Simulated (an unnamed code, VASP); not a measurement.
# Cross-check of Al26N27 (V_Al) between VASP and the unnamed code, part 2 of 2

One calculation is typed for both programs; each brings its own data sets. How far apart do they land? Of the first pair: The structure shown is the start of the unnamed-code relaxation below; VASP solves that cell, so the two are compared at the walk's first step.

VASP 6.6.1 and the unnamed code.

So far. Step 3 (VASP: single point, r2SCAN, start cell, pair 1): The run ends at a pressure of -10.27 GPa, with forces up to 3.4 eV/Å.

### 5. The unnamed code: relaxation, r2SCAN

This run makes the geometry at which the two programs are then compared.

The structure compared here is the end of the unnamed-code relaxation.

This is the run of step 2 again, met here at its other cell.

### 6. VASP: single point, r2SCAN, relaxed atoms in a fixed cell, pair 2

The same cell, functional and mesh now go to VASP, with its own data sets.

Contents of INCAR:

```
SYSTEM = Al26N27
PREC = Accurate
ENCUT = 580
EDIFF = 1E-06
NELM = 200
ISMEAR = 0
SIGMA = 0.01
LREAL = Auto
ALGO = Normal
METAGGA = R2SCAN
LASPH = .TRUE.
NELECT = 215
NBANDS = 144
ISPIN = 2
MAGMOM = 0 0 -0 0 -0 -0 -0 -0 -0 0 -0 0 -0 -0 -0 0 -0 -0 -0 -0 -0 -0 0 -0 0 0 0 -0 0 -0 -0 -0 0 -0 0.51 -0 -0 0 -0 -0 0.07 0 0.07 0.01 -0 -0 0.05 -0 -0 0 0.05 0 0.03
LORBIT = 11
LWAVE = .FALSE.
LCHARG = .FALSE.
ISIF = 2
ISYM = 0
NUPDOWN = 1
GGA_COMPAT = .FALSE.
LMIXTAU = .TRUE.
NCORE = 2
```

Contents of POSCAR:

```
Al26N27
1.0
    0.0000000000      6.7508155500      6.7508155500
    6.7508155500      0.0000000000      6.7508155500
    6.7508155500      6.7508155500      0.0000000000
Al N
26 27
Direct
    0.0007705158      0.9984120320      0.9989980759
    0.0008261818      0.9984950306      0.3337781972
    0.9995392006      0.0028262272      0.6649496571
    0.0008302058      0.3331943089      0.9990793848
    0.9997294928      0.3326607170      0.3332656874
    0.9996454811      0.3325912709      0.6669070392
    0.9994628509      0.6644003334      0.0034408575
    0.9996340160      0.6663170093      0.3331995673
    0.9982963033      0.6647538816      0.6653164558
    0.3365211974      0.9980118989      0.9985996656
    0.3372337225      0.9938038764      0.3326643775
    0.3376231997      0.9927144030      0.6688789194
    0.3371909436      0.3320381549      0.9945067802
    0.3347463602      0.3321479974      0.3327668160
    0.3371171813      0.3319995756      0.6687171888
    0.3375826922      0.6682825035      0.9933537831
    0.3371477668      0.6681512632      0.3326015885
    0.6649265972      0.9990978011      0.9997088395
    0.6655250011      0.9982750737      0.3339839014
    0.6649611440      0.9986579307      0.6682253161
    0.6655210612      0.3333646865      0.9988820491
    0.6655265130      0.3335705791      0.3341930157
    0.6601510713      0.3350104803      0.6686477244
    0.6649584241      0.6676218075      0.9992529998
    0.6600606556      0.6681062478      0.3355766623
    0.6591582302      0.6686399039      0.6692248044
    0.0836524126      0.0827308435      0.0833156886
    0.0834789545      0.0834787424      0.4165122444
    0.0832730261      0.0835492042      0.7496919138
    0.0834848487      0.4159262246      0.0840639966
    0.0836561305      0.4161438471      0.4167498012
    0.0833670270      0.4159267671      0.7497903912
    0.0832515523      0.7491050580      0.0841469485
    0.0833531789      0.7492111802      0.4165012382
    0.0424037989      0.7629901138      0.7635687072
    0.4162540721      0.0835407097      0.0841358973
    0.4171557090      0.0835375092      0.4160633072
    0.4164849178      0.0833360766      0.7490918610
    0.4171478305      0.4154300096      0.0841593262
    0.4171248172      0.4157805343      0.4164011388
    0.4270629190      0.3835687969      0.7610885042
    0.4164721802      0.7484945823      0.0839404481
    0.4270213887      0.7604439479      0.3842673546
    0.4272308648      0.7605535033      0.7611901475
    0.7505718780      0.0825750938      0.0831809801
    0.7505900956      0.0827081293      0.4164145172
    0.7517579581      0.0816287067      0.7496879441
    0.7505784473      0.4158134055      0.0833120374
    0.7509093583      0.4159140483      0.4165584166
    0.7510723348      0.4155664814      0.7499175871
    0.7517546531      0.7490452021      0.0822912286
    0.7510656860      0.7493195877      0.4161936176
    0.7518048026      0.7487780460      0.7493875596
```

Contents of KPOINTS:

```
Points of the shifted mesh
1
Reciprocal
 0.2500000000  0.2500000000  0.2500000000 1
```

Potentials, in the order of the species: Al and N (PBE family, release 64).

The run is started by

```sh
mpirun -np 8 vasp_std
```

The program printed:

```text
[banner, memory and clock lines left out]
running    8 mpi-ranks, on    1 nodes
[...]
[... a notice as in an earlier step ...]

 LDA part: xc-table for (None), standard interpolation
 POSCAR, INCAR and KPOINTS ok, starting setup
[...]
entering main loop
       N       E                     dE             d eps       ncg     rms          rms(c)
DAV:   1     0.880355288939E+03    0.88036E+03   -0.10813E+05   576   0.150E+03
DAV:   2    -0.485856278891E+03   -0.13662E+04   -0.13096E+04   720   0.291E+02
DAV:   3    -0.602011227609E+03   -0.11615E+03   -0.11507E+03   680   0.915E+01
DAV:   4    -0.604160319482E+03   -0.21491E+01   -0.21424E+01   664   0.133E+01
DAV:   5    -0.604211660950E+03   -0.51341E-01   -0.51313E-01   720   0.195E+00BRMIX: very serious problems
 the old and the new charge density differ
 old charge density:   213.00000 new  215.00000
    0.446E+01
DAV:   6    -0.502922128735E+03    0.10129E+03   -0.24517E+02   656   0.345E+01    0.194E+01
DAV:   7    -0.481528216183E+03    0.21394E+02   -0.10889E+01   640   0.103E+01    0.116E+01
DAV:   8    -0.498155344665E+03   -0.16627E+02   -0.13291E+01   720   0.121E+01    0.672E+00
DAV:   9    -0.480329699246E+03    0.17826E+02   -0.55798E+00   608   0.817E+00    0.325E+00
[...]
DAV:  19    -0.485299846922E+03   -0.13855E-04   -0.10796E-04   656   0.353E-02    0.126E-02
DAV:  20    -0.485299859385E+03   -0.12463E-04   -0.13531E-05   656   0.128E-02    0.772E-03
DAV:  21    -0.485299859676E+03   -0.29099E-06   -0.51459E-06   544   0.560E-03
   1 F= -.48529986E+03 E0= -.48529986E+03  d E =-.153874E-12  mag=     1.0000
```

From OUTCAR (step 6):

```text
  FREE ENERGIE OF THE ION-ELECTRON SYSTEM (eV)
  ---------------------------------------------------
  free  energy   TOTEN  =      -485.2998596762 eV

  energy  without entropy=     -485.2998596762  energy(sigma->0) =     -485.29985968

 magnetization (x)
# of ion       s       p       d       tot
------------------------------------------
    1       -0.000   0.000   0.000   0.000
    2       -0.000   0.000   0.000   0.000
    3       -0.003  -0.006   0.000  -0.009
    4       -0.000   0.000   0.000   0.000
    5       -0.000  -0.000   0.000  -0.000
    6       -0.000  -0.000   0.000  -0.000
    7       -0.003  -0.006   0.000  -0.009
    8       -0.000  -0.000   0.000  -0.000
    9       -0.003  -0.005   0.000  -0.008
   10        0.000  -0.000   0.000  -0.000
   11       -0.000  -0.000   0.000  -0.001
   12       -0.000   0.000   0.000   0.000
   13       -0.000  -0.000   0.000  -0.001
[...]
--------------------------------------------------
tot          0.016   0.698   0.000   0.714
```

The run ends at a pressure of -9.02 GPa, with forces up to 0.019 eV/Å.

### 7. Differences

What differs besides the data sets and the points named for the pairs above, as far as they apply: site moments are counted in spheres of each program's own size. Total energies have different zeros and are not compared.

Compared:

```tsv
quantity	unnamed code	VASP	difference
total moment, fixed by the input (μB)	1.00	1.00	0.00
moment on N35 (μB)	0.51	0.49	+0.02
moment on N41 (μB)	0.07	0.07	0.00
moment on N43 (μB)	0.07	0.07	0.00
moment on N47 (μB)	0.05	0.05	0.00
```

The largest component of a force difference here is 14 meV/Å. The cell carries a charge of -2 e against a uniform background, so its pressure also hangs on how the neutralising background is counted, and in a defect's cell a gap may be the spacing between its levels.

### 8. What came out

```
r.m.s. force difference (single point, r2SCAN, start cell, pair 1)                        : 1.1 % of the r.m.s. force
difference in moment on N35 (single point, r2SCAN, relaxed atoms in a fixed cell, pair 2) : 0.020 μB
```

What this shows: The r.m.s. force difference is 1.1 % of the r.m.s. force (single point, r2SCAN, start cell, pair 1), within the 3 % picked in this series as the mark of a large difference. How closely two codes agree says nothing of how well the functional describes the real material.

[Lines on the potential files, build, host, timing and source positions are cut from VASP's logs without a mark.]

[Logs are printed without paths, hosts, clocks, repeated set-up lines and the standing remarks that a program may print on its own settings, such as how far it seeks lower states.]

[Hosts, paths, dates, database ids (printed as entryN), source tags and the programs' standing remarks are cut or masked in the printed files.]

[VASP runs that did not converge can be left out without a line of their own.]
